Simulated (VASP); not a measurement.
All values below come from PBEsol GGA, VASP's PBE PAW potentials (set 64) (plane waves; VASP 6.6.1).

VASP input:

**INCAR**
```
SYSTEM=MoSe2
PREC=Accurate; ENCUT=500; LREAL=.FALSE.
LASPH=.TRUE.
EDIFF=1E-6; NELM=100; ALGO=Normal
LMAXMIX=4
ISMEAR=0; SIGMA=0.05
GGA=PS
IBRION=2; NSW=40; ISIF=3
EDIFFG=-0.02
LWAVE=.FALSE.; LCHARG=.FALSE.
```

File POSCAR:
```
MoSe2
1
    1.6358614927    -2.8333956341    -0.0000000000
    1.6358614927     2.8333956341     0.0000000000
    0.0000000000    -0.0000000000    13.0597258452
Mo Se
2 4
Direct
  0.3333330000   0.6666670000   0.2500000000
  0.6666670000   0.3333330000   0.7500000000
  0.3333330000   0.6666670000   0.8775691037
  0.6666670000   0.3333330000   0.3775691037
  0.6666670000   0.3333330000   0.1224308963
  0.3333330000   0.6666670000   0.6224308963
```

File KPOINTS:
```
Automatic mesh
0
Gamma
8 8 2
0 0 0
```

POTCAR, in this order: Mo_sv Se (PBE.64 set). Program: vasp_std.

Output

File OUTCAR:
```
 ion  position               nearest neighbor table
   1  0.333  0.667  0.250-   4 2.52   5 2.52   4 2.52   5 2.52   4 2.52   5 2.52
   2  0.667  0.333  0.750-   3 2.52   6 2.52   3 2.52   6 2.52   3 2.52   6 2.52
   3  0.333  0.667  0.878-   2 2.52   2 2.52   2 2.52
   4  0.667  0.333  0.378-   1 2.52   1 2.52   1 2.52
   5  0.667  0.333  0.122-   1 2.52   1 2.52   1 2.52
   6  0.333  0.667  0.622-   2 2.52   2 2.52   2 2.52
  LATTYP: Found a hexagonal cell.
 ALAT       =     3.2717233445
 C/A-ratio  =     3.9916962623
 Subroutine PRICEL returns:
 Original cell was already a primitive cell.
 Subroutine GETGRP returns: Found 24 space group operations
The static configuration has the point symmetry D_3d.
 The point group associated with its full space group is D_6h.
The dynamic configuration has the point symmetry D_3d.
 Subroutine INISYM returns: Found 24 space group operations
 Subroutine IBZKPT returns following result:
 Found     20 irreducible k-points:

 Following reciprocal coordinates:
            Coordinates               Weight
  0.000000  0.000000  0.000000      1.000000
  0.125000  0.000000  0.000000      6.000000
  0.250000  0.000000  0.000000      6.000000
  0.375000  0.000000  0.000000      6.000000
  0.500000  0.000000  0.000000      3.000000
  0.125000  0.125000  0.000000      6.000000
  0.250000  0.125000  0.000000     12.000000
  0.375000  0.125000  0.000000     12.000000
  0.250000  0.250000  0.000000      6.000000
  0.375000  0.250000  0.000000      6.000000
  0.000000  0.000000  0.500000      1.000000
  0.125000  0.000000  0.500000      6.000000
  0.250000  0.000000  0.500000      6.000000
  0.375000  0.000000  0.500000      6.000000
  0.500000  0.000000  0.500000      3.000000
  0.125000  0.125000  0.500000      6.000000
  0.250000  0.125000  0.500000     12.000000
  0.375000  0.125000  0.500000     12.000000
  0.250000  0.250000  0.500000      6.000000
  0.375000  0.250000  0.500000      6.000000
   k-points           NKPTS =     20   k-points in BZ     NKDIM =     20   number of bands    NBANDS=     31
   number of dos      NEDOS =    301   number of ions     NIONS =      6
   total plane-waves  NPLWV =  55296
   dimension x,y,z NGX =    24 NGY =   24 NGZ =   96
   dimension x,y,z NGXF=    48 NGYF=   48 NGZF=  192
   ions per type =               2   4
   PREC   = accura    normal or accurate (medium, high low for compatibility)
   ISTART =      0    job   : 0-new  1-cont  2-samecut
   ICHARG =      2    charge: 1-file 2-atom 10-const
   ISPIN  =      1    spin polarized calculation?
   LNONCOLLINEAR =      F non collinear calculations
   LSORBIT =      F    spin-orbit coupling
   INIWAV =      1    electr: 0-lowe 1-rand  2-diag
   ENCUT  =  500.0 eV  36.75 Ry    6.06 a.u.   5.97  5.97 23.81*2*pi/ulx,y,z
   NELM   =    100;   NELMIN=  2; NELMDL= -5     # of ELM steps
   EDIFF  = 0.1E-05   stopping-criterion for ELM
   LREAL  =      F    real-space projection
   NLSPLINE    = F    spline interpolate recip. space projectors
   LMAXMIX     =    4 max onsite mixed and CHGCAR
   VOSKOWN=      0    Vosko Wilk Nusair interpolation
   EDIFFG = -.2E-01   stopping-criterion for IOM
   NSW    =     40    number of steps for IOM
   NBLOCK =      1;   KBLOCK =     40    inner block; outer block
   IBRION =      2    ionic relax: 0-MD 1-quasi-New 2-CG
   NFREE  =      1    steps in history (QN), initial steepest desc. (CG)
   ISIF   =      3    stress and relaxation
   ISYM   =      2    0-nonsym 1-usesym 2-fastsym
   TEIN   =    0.0    initial temperature
   TEBEG  =    0.0;   TEEND  =   0.0 temperature during run
   SMASS  =  -3.00    Nose mass-parameter (am)
   PSTRESS=    0.0 pullay stress
   NELECT =      52.0000    total number of electrons
   EFERMI =   0.00;   METHOD = LEGACY
...
```

OSZICAR:
```
       N       E                     dE             d eps       ncg     rms          rms(c)
DAV:   1     0.439520274280E+03    0.43952E+03   -0.28549E+04  1392   0.152E+03
DAV:   2    -0.207498380798E+02   -0.46027E+03   -0.45083E+03  1572   0.381E+02
DAV:   3    -0.448451154319E+02   -0.24095E+02   -0.23773E+02  1566   0.751E+01
DAV:   4    -0.453717016797E+02   -0.52659E+00   -0.52472E+00  1564   0.106E+01
DAV:   5    -0.453832934885E+02   -0.11592E-01   -0.11587E-01  1602   0.134E+00    0.273E+01
DAV:   6    -0.439927041100E+02    0.13906E+01   -0.16022E+01  1380   0.208E+01    0.761E+00
DAV:   7    -0.436354430122E+02    0.35726E+00   -0.10056E+01  1383   0.143E+01    0.704E+00
DAV:   8    -0.432635993754E+02    0.37184E+00   -0.16293E+00  1549   0.649E+00    0.176E+00
DAV:   9    -0.432661612763E+02   -0.25619E-02   -0.14505E-01  1640   0.179E+00    0.974E-01
DAV:  10    -0.432613972923E+02    0.47640E-02   -0.32076E-02  1542   0.103E+00    0.126E-01
DAV:  11    -0.432615475432E+02   -0.15025E-03   -0.99967E-04  1532   0.173E-01    0.603E-02
DAV:  12    -0.432615139101E+02    0.33633E-04   -0.26461E-04  1603   0.887E-02    0.149E-02
DAV:  13    -0.432615201149E+02   -0.62048E-05   -0.36987E-05  1486   0.326E-02    0.126E-02
DAV:  14    -0.432615203066E+02   -0.19172E-06   -0.52945E-06  1348   0.125E-02
   1 F= -.43261520E+02 E0= -.43261520E+02  d E =-.432615E+02
```

OUTCAR:
```
------------------------ aborting loop because EDIFF is reached ----------------------------------------
  FORCE on cell =-STRESS in cart. coord.  units (eV):
  Direction    XX          YY          ZZ          XY          YZ          ZX
  --------------------------------------------------------------------------------------
  Total        0.0201469      0.0201469      0.1087646      0.0000000      0.0000000      0.0000000
  in kB        0.2666253      0.2666254      1.4393961      0.0000000      0.0000000      0.0000000
  external PRESSURE =       0.6575489 kB  Pullay stress =       0.0000000 kB
  volume of cell :      121.06
      direct lattice vectors                 reciprocal lattice vectors
     1.635861493 -2.833395634  0.000000000     0.305649349 -0.176466708  0.000000000
     1.635861493  2.833395634  0.000000000     0.305649349  0.176466708  0.000000000
     0.000000000  0.000000000 13.059725845     0.000000000  0.000000000  0.076571286
  FREE ENERGIE OF THE ION-ELECTRON SYSTEM (eV)
  ---------------------------------------------------
  free  energy   TOTEN  =       -43.2615203066 eV

  energy  without entropy=      -43.2615203066  energy(sigma->0) =      -43.26152031

 reached required accuracy - stopping structural energy minimisation
```
(Selected blocks of OUTCAR.)

File OUTCAR:
```
 val. band max:        6.2541275693   @ k =   0.0000   0.0000   0.0000

 cond. band min:       7.2079484916   @ k =   0.2500   0.1250   0.0000


 Fermi energy:         6.5916724390

 k-point     1 :       0.0000    0.0000    0.0000
  band No.  band energies     occupation
      1     -54.7623      2.00000
      2     -54.7623      2.00000
      3     -28.9733      2.00000
      4     -28.9733      2.00000
      5     -28.7608      2.00000
      6     -28.7608      2.00000
      7     -28.7608      2.00000
      8     -28.7607      2.00000
      9      -8.5785      2.00000
     10      -8.3182      2.00000
     11      -7.6070      2.00000
     12      -7.2124      2.00000
     13      -0.1991      2.00000
     14       0.8675      2.00000
     15       2.8950      2.00000
     16       3.7751      2.00000
     17       3.7751      2.00000
     18       3.7882      2.00000
     19       3.7882      2.00000
     20       4.7849      2.00000
     21       4.7850      2.00000
     22       4.8249      2.00000
     23       4.8250      2.00000
     24       5.1438      2.00000
     25       5.3943      2.00000
     26       6.2541      2.00000
     27       8.8607      0.00000
     28       8.8608      0.00000
     29       8.9209      0.00000
     30       8.9211      0.00000
     31       9.0563      0.00000

 k-point     2 :       0.1250    0.0000    0.0000
  band No.  band energies     occupation
      1     -54.7584      2.00000
      2     -54.7584      2.00000
      3     -28.9644      2.00000
      4     -28.9644      2.00000
      5     -28.8033      2.00000
      6     -28.8033      2.00000
      7     -28.7705      2.00000
      8     -28.7705      2.00000
      9      -8.3558      2.00000
     10      -8.0999      2.00000
     11      -7.4751      2.00000
     12      -7.1026      2.00000
     13       0.0683      2.00000
     14       1.1282      2.00000
     15       2.6484      2.00000
     16       3.2227      2.00000
     17       3.2615      2.00000
...
```

Without a dispersion term in the relaxation, distances and binding between the weakly bound layers, chains or molecules are unreliable, and so is what depends on them.

The compound is MoSe2 in the 2H layered structure. It was relaxed first.
